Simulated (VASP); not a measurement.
# ThN (P-6m2) in VASP: further runs

The runs below take ThN through single point, relaxation of shape and atoms at fixed volume, with PBE.

All numbers are computed with VASP 6.6.1; they aren't measurements. Logs are shortened: lines on timing, memory, paths and dates and some standing lists are left out, and cuts for length are marked.

### 1 The crystal as given

The structure is hexagonal, space group P-6m2 (No. 187). The conventional cell has a = 3.548 Å, b = 3.548 Å, c = 3.318 Å, α = 90.00°, β = 90.00°, γ = 120.00°. Th (site symmetry -6m2) has 6 N at 2.64 Å as nearest neighbours. N (site symmetry -6m2) has 6 Th at 2.64 Å as nearest neighbours.

The cell comes from a database or a generator and needn't be the stable form of this composition.

### 2 Single point, PBE

Input file INCAR:

```
SYSTEM = ThN
ALGO = Normal
EDIFF = 1E-6
ENCUT = 520
GGA = PE
ISIF = 2
ISMEAR = 0
LASPH = .TRUE.
LCHARG = .TRUE.
LELF = .TRUE.
LREAL = .FALSE.
LVHAR = .TRUE.
LWAVE = .FALSE.
NBANDS = 16
NELM = 100
PREC = Accurate
SIGMA = 0.05
```

Input file KPOINTS:

```
k-points
0
G
  6 6 6
  0 0 0
```

Input file POSCAR:

```
ThN
1.0
    3.5478205692      0.0000000000      0.0000000000
   -1.7739102846      3.0725027410      0.0000000000
    0.0000000000      0.0000000000      3.3181183312
Th N
1 1
Direct
    0.0000000000      0.0000000000      0.0000000000
    0.6666666667      0.3333333333      0.5000000000
```

Potentials or basis: VASP PAW PBE potentials, release 64 (Th, N).

The run is started by

```bash
cat potpaw_PBE.64/Th/POTCAR potpaw_PBE.64/N/POTCAR > POTCAR
mpirun -np 1 vasp_std > vasp.out
```

OUTCAR:

```text
SYSTEM = ThN
   EDIFF = 1E-6
   ENCUT = 520
   GGA = PE
   ISIF = 2
   ISMEAR = 0
   LASPH = .TRUE.
   LREAL = .FALSE.
   NELM = 100
   PREC = Accurate

 ion  position               nearest neighbor table
   1  0.000  0.000  0.000-   2 2.64   2 2.64   2 2.64   2 2.64   2 2.64   2 2.64
   2  0.667  0.333  0.500-   1 2.64   1 2.64   1 2.64   1 2.64   1 2.64   1 2.64

  LATTYP: Found a hexagonal cell.
 ALAT       =     3.5478205692
 C/A-ratio  =     0.9352553959

  Lattice vectors:

 A1 = (   3.5478205692,   0.0000000000,   0.0000000000)
 A2 = (  -1.7739102846,   3.0725027410,   0.0000000000)
 A3 = (   0.0000000000,   0.0000000000,   3.3181183312)

Analysis of symmetry for initial positions (statically):
=====================================================================
 Subroutine PRICEL returns:
 Original cell was already a primitive cell.

 Routine SETGRP: Setting up the symmetry group for a
 hexagonal supercell.

 Subroutine GETGRP returns: Found 12 space group operations
 (whereof 12 operations were pure point group operations)
 out of a pool of 24 trial point group operations.

The static configuration has the point symmetry D_3h.

Analysis of symmetry for dynamics (positions and initial velocities):
=====================================================================
 Subroutine PRICEL returns:
 Original cell was already a primitive cell.

 Routine SETGRP: Setting up the symmetry group for a
 hexagonal supercell.

 Subroutine GETGRP returns: Found 12 space group operations
 (whereof 12 operations were pure point group operations)
 out of a pool of 24 trial point group operations.

The dynamic configuration has the point symmetry D_3h.

 Subroutine INISYM returns: Found 12 space group operations
 (whereof 12 operations are pure point group operations),
 and found     1 'primitive' translations

----------------------------------------------------------------------------------------

                                     Primitive cell

  volume of cell :      36.1698

  direct lattice vectors                    reciprocal lattice vectors
     3.547820569  0.000000000  0.000000000     0.281863183  0.162733785  0.000000000
    -1.773910285  3.072502741  0.000000000     0.000000000  0.325467570  0.000000000
     0.000000000  0.000000000  3.318118331     0.000000000  0.000000000  0.301375629

  length of vectors
     3.547820569  3.547820569  3.318118331     0.325467570  0.325467570  0.301375629

  position of ions in fractional coordinates (direct lattice)
     0.000000000  0.000000000  0.000000000
     0.666666667  0.333333333  0.500000000

  ion indices of the primitive-cell ions
   primitive index   ion index
                 1           1
                 2           2

----------------------------------------------------------------------------------------

 KPOINTS: k-points

Automatic generation of k-mesh.
 Grid dimensions read from file:
 generate k-points for:    6    6    6

 Generating k-lattice:

  Cartesian coordinates                     Fractional coordinates (reciprocal lattice)
     0.046977197  0.027122297  0.000000000     0.166666667  0.000000000  0.000000000
     0.000000000  0.054244595  0.000000000     0.000000000  0.166666667  0.000000000
     0.000000000  0.000000000  0.050229272     0.000000000  0.000000000  0.166666667

  Length of vectors
     0.054244595  0.054244595  0.050229272

  Shift w.r.t. Gamma in fractional coordinates (k-lattice)
     0.000000000  0.000000000  0.000000000

 Subroutine IBZKPT returns following result:
 ===========================================

 Found     28 irreducible k-points:

 Following reciprocal coordinates:
            Coordinates               Weight
  0.000000  0.000000  0.000000      1.000000
  0.166667  0.000000  0.000000      6.000000
  0.333333 -0.000000  0.000000      6.000000
  0.500000  0.000000  0.000000      3.000000
  0.166667  0.166667  0.000000      6.000000
  0.333333  0.166667  0.000000     12.000000
[... 16 lines left out ...]
  0.166667  0.000000  0.500000      6.000000
  0.333333 -0.000000  0.500000      6.000000
 [... further k-points ...]
   k-points           NKPTS =     28   k-points in BZ     NKDIM =     28   number of bands    NBANDS=     16
   number of dos      NEDOS =    301   number of ions     NIONS =      2
   total plane-waves  NPLWV =  21952
   dimension x,y,z NGX =    28 NGY =   28 NGZ =   28
   dimension x,y,z NGXF=    56 NGYF=   56 NGZF=   56
   ions per type =               1   1
   NGX,Y,Z   is equivalent  to a cutoff of  13.12, 13.12, 14.03 a.u.
   NGXF,Y,Z  is equivalent  to a cutoff of  26.24, 26.24, 28.06 a.u.
 SYSTEM =  ThN
   PREC   = accura    normal or accurate (medium, high low for compatibility)
   ISTART =      0    job   : 0-new  1-cont  2-samecut
   ICHARG =      2    charge: 1-file 2-atom 10-const
   ISPIN  =      1    spin polarized calculation?
   LNONCOLLINEAR =      F non collinear calculations
   LSORBIT =      F    spin-orbit coupling
   LASPH  =      T    aspherical Exc in radial PAW
   ENCUT  =  520.0 eV  38.22 Ry    6.18 a.u.   6.60  6.60  6.17*2*pi/ulx,y,z
   NELM   =    100;   NELMIN=  2; NELMDL= -5     # of ELM steps
   EDIFF  = 0.1E-05   stopping-criterion for ELM
   LREAL  =      F    real-space projection
   EDIFFG = 0.1E-04   stopping-criterion for IOM
   NSW    =      0    number of steps for IOM
   IBRION =     -1    ionic relax: 0-MD 1-quasi-New 2-CG
   NFREE  =      0    steps in history (QN), initial steepest desc. (CG)
   ISIF   =      2    stress and relaxation
   ISYM   =      2    0-nonsym 1-usesym 2-fastsym
   POTIM  = 0.5000    time-step for ionic-motion
   TEBEG  =    0.0;   TEEND  =   0.0 temperature during run
   PSTRESS=    0.0 pullay stress
   NELECT =      17.0000    total number of electrons
   NUPDOWN=      -1.0000    fix difference up-down
   EMIN   =  10.00;   EMAX   =-10.00  energy-range for DOS
   EFERMI =   0.00;   METHOD = LEGACY
   ISMEAR =     0;   SIGMA  =   0.05  broadening in eV -4-tet -1-fermi 0-gaus
   EFERMI_NEDOS =   21; number of points for ismear=-14 and -15
   IALGO  =     38    algorithm
   IMIX   =      4    mixing-type and parameters
     AMIX     =   0.40;   BMIX     =  1.00
     AMIX_MAG =   1.60;   BMIX_MAG =  1.00
  volume/ion in A,a.u.               =      18.08       122.04
  Fermi-wavevector in a.u.,A,eV,Ry     =   1.272846  2.405330 22.043302  1.620137
  Thomas-Fermi vector in A             =   2.405702
   LORBIT       =      0    0 simple, 1 ext, 2 COOP (PROOUT), +10 PAW based schemes
   GGA     = PE    functional components
   LHFCALC =     F    Hartree Fock is set to
   AEXX    =    0.0000 exact exchange contribution
   IVDW    =     0    specifies the selected vdW correction
   LEPSILON=     F    determine dielectric tensor
   LRPA    =     F    only Hartree local field effects (RPA)
 non-spin polarized calculation
 Gauss-broadening in eV      SIGMA  =   0.05
  energy-cutoff  :      520.00
  volume of cell :       36.17
 maximum number of plane-waves:       996
 NGX is ok and might be reduce to    28
   NGX = 13   NGY = 13   NGZ = 13

 number of electron      17.0000001 magnetization

 Free energy of the ion-electron system (eV)
  ---------------------------------------------------
  ext. energy  EPLUGINS =         0.00000000
  ---------------------------------------------------
  free energy    TOTEN  =       -18.02615969 eV

  energy without entropy =      -18.02350765  energy(sigma->0) =      -18.02483367

 E-fermi :   8.2730     XC(G=0): -11.4382

 val. band max:        8.2447402403   @ k =   0.1667   0.1667   0.5000
 cond. band min:       8.3054718600   @ k =   0.3333   0.1667   0.1667
 fundamental gap:      0.0607316196
 Fermi energy:         8.2729941023

 k-point     1 :       0.0000    0.0000    0.0000
  band No.  band energies     occupation
      1     -31.3053      2.00000
      2      -8.4164      2.00000
      3      -8.4164      2.00000
      4      -8.3041      2.00000
      5      -5.8944      2.00000
      6       5.2025      2.00000
[... 8 lines left out ...]
     15      11.6221      0.00000
     16      11.8999      0.00000

 k-point     2 :       0.1667    0.0000    0.0000
  band No.  band energies     occupation
      1     -31.2608      2.00000
      2      -9.3270      2.00000
      3      -8.5553      2.00000
      4      -8.2159      2.00000
      5      -5.2128      2.00000
      6       4.4362      2.00000
[... 8 lines left out ...]
     15      11.7542      0.00000
     16      12.0523      0.00000

 k-point     3 :       0.3333   -0.0000    0.0000
  band No.  band energies     occupation
      1     -31.1702      2.00000
      2     -10.5331      2.00000
      3      -8.8180      2.00000
      4      -8.0322      2.00000
      5      -4.4768      2.00000
      6       3.8326      2.00000
[... 8 lines left out ...]
     15      11.8007      0.00000
     16      12.0401      0.00000

 k-point     4 :       0.5000    0.0000    0.0000
  band No.  band energies     occupation
      1     -31.1240      2.00000
      2     -11.0133      2.00000
      3      -8.9425      2.00000
      4      -7.9363      2.00000
      5      -4.2376      2.00000
      6       3.7506      2.00000
[... 8 lines left out ...]
     15      11.8857      0.00000
     16      11.8988      0.00000
[... 324 lines left out ...]
 k-point    22 :       0.0000    0.0000    0.5000
  band No.  band energies     occupation
      1     -31.1156      2.00000
      2     -11.3077      2.00000
      3      -8.1239      2.00000
      4      -8.1239      2.00000
      5      -3.4020      2.00000
      6       2.8178      2.00000
[... 8 lines left out ...]
     15      11.8410      0.00000
     16      11.8410      0.00000

 k-point    23 :       0.1667    0.0000    0.5000
  band No.  band energies     occupation
      1     -31.0739      2.00000
      2     -11.1025      2.00000
      3      -8.7115      2.00000
      4      -8.2433      2.00000
      5      -3.8915      2.00000
      6       3.5176      2.00000
[... 8 lines left out ...]
     15      11.6706      0.00000
     16      11.8331      0.00000

 k-point    24 :       0.3333   -0.0000    0.5000
  band No.  band energies     occupation
      1     -30.9891      2.00000
      2     -10.6188      2.00000
      3      -9.7027      2.00000
      4      -8.4719      2.00000
      5      -4.8767      2.00000
      6       4.0808      2.00000
[... 8 lines left out ...]
     15      11.6024      0.00000
     16      11.8178      0.00000

 [... further k-points ...]

------------------------ aborting loop because EDIFF is reached ----------------------------------------

  FORCE on cell =-STRESS in cart. coord.  units (eV):
  Direction    XX          YY          ZZ          XY          YZ          ZX
  --------------------------------------------------------------------------------------
  -------------------------------------------------------------------------------------
  Total       -1.3370305     -1.3370305     -1.3314345      0.0000000      0.0000000     -0.0000000
  in kB      -59.2251403    -59.2251403    -58.9772609      0.0000000      0.0000000     -0.0000000
  external PRESSURE =     -59.1425138 kB  Pullay stress =       0.0000000 kB

 VOLUME and BASIS-vectors are now :
 -----------------------------------------------------------------------------
  energy-cutoff  :      520.00
  volume of cell :       36.17
      direct lattice vectors                 reciprocal lattice vectors
     3.547820569  0.000000000  0.000000000     0.281863183  0.162733785  0.000000000
    -1.773910285  3.072502741  0.000000000     0.000000000  0.325467570  0.000000000
     0.000000000  0.000000000  3.318118331     0.000000000  0.000000000  0.301375629

 POSITION                                       TOTAL-FORCE (eV/Angst)
 -----------------------------------------------------------------------------------
      0.00000      0.00000      0.00000        -0.000000      0.000000      0.000000
      1.77391      1.02417      1.65906         0.000000     -0.000000      0.000000
 -----------------------------------------------------------------------------------
    total drift:                                0.000000     -0.000000      0.000000

  FREE ENERGIE OF THE ION-ELECTRON SYSTEM (eV)
  ---------------------------------------------------
  free  energy   TOTEN  =       -18.0261596917 eV

  energy  without entropy=      -18.0235076488  energy(sigma->0) =      -18.02483367
```

Wall time 12 s (1 thread of Intel Xeon 6975P-C (Granite Rapids), shared host); peak memory 0.17 GiB.

What came out:

| Property | Result |
| --- | --- |
| Free energy | -18.0262 eV |
| Pressure | -5.9 GPa |
| Band gap on the k mesh | none (metal or under the smearing width) |

Caveat: spin-orbit coupling is left out, which moves the levels of the heavy elements.

### 3 Relaxation of shape and atoms at fixed volume, PBE

Input file INCAR:

```
  PREC = Accurate
  ENCUT = 600
  EDIFF = 1E-6
  ISMEAR = 0
  SIGMA = 0.05
  LREAL = False
  LASPH = True
  NELM = 100
  ALGO = Normal
  ISIF = 4
  LWAVE = False
  LCHARG = False
  GGA = PE
  IBRION = 2
  NSW = 60
  EDIFFG = -0.04
```

Input file KPOINTS:

```
regular mesh
0
Gamma
  6 6 6
```

Input file POSCAR:

```
ThN
1.0
    3.5528103641      0.0000000000      0.0000000000
   -1.7764051821      3.0768240302      0.0000000000
    0.0000000000      0.0000000000      3.3088045195
Th N
1 1
Direct
    0.0000000000      0.0000000000      0.0000000000
    0.6666666667      0.3333333333      0.5000000000
```

Potentials or basis: VASP PAW PBE potentials, release 64 (Th, N).

The run is started by

```bash
cat potpaw_PBE.64/Th/POTCAR potpaw_PBE.64/N/POTCAR > POTCAR
mpirun -np 1 vasp_std > vasp.out
```

Run time: 17 s. Hardware: 1 thread of Intel Xeon 6975P-C (Granite Rapids), shared host; peak memory 0.18 GiB.

It converged, with:

```yaml
Free_energy: -18.0277 eV
Energy_gained_by_relaxing: 0.2 meV/atom
Ionic_steps: 3
Pressure_after_relaxing: -6.0 GPa
Band_gap_on_the_k_mesh: none (metal or under the smearing width)
```

Step by step:
| step | energy change (eV) | largest force (eV/Å) | pressure (GPa) | volume (Å³) |
| --- | --- | --- | --- | --- |
| 1 | 0.0000 | 0.0000 | -5.92 | 36.17 |
| 2 | -0.0003 | 0.0000 | -6.03 | 36.17 |
| 3 | -0.0004 | 0.0000 | -5.98 | 36.17 |

Final structure:
```
CELL_PARAMETERS angstrom
3.54771 0.00000 0.00000
-1.77386 3.07241 0.00000
0.00000 0.00000 3.31832
ATOMIC_POSITIONS crystal
Th 0.00000 0.00000 0.00000
N 0.66667 0.33333 0.50000
```

Levels at points of the mesh, in eV from the Fermi level:
```csv
k point,band 5,band 6,band 7,band 8,band 9,band 10,band 11,band 12
"(0.00, 0.00, 0.00)",-14.17,-3.07,-3.07,-1.99,-1.71,-0.34,2.12,2.12
"(0.50, 0.00, 0.00)",-12.51,-4.52,-3.19,-2.06,-1.38,1.62,1.86,2.48
"(0.00, 0.00, 0.50)",-11.68,-5.46,-3.03,-3.03,0.27,1.71,1.87,1.87
"(0.50, 0.00, 0.50)",-13.67,-4.22,-3.78,-3.40,1.66,2.10,2.10,2.44
```

Caveat: spin-orbit coupling is left out, which moves the levels of the heavy elements.
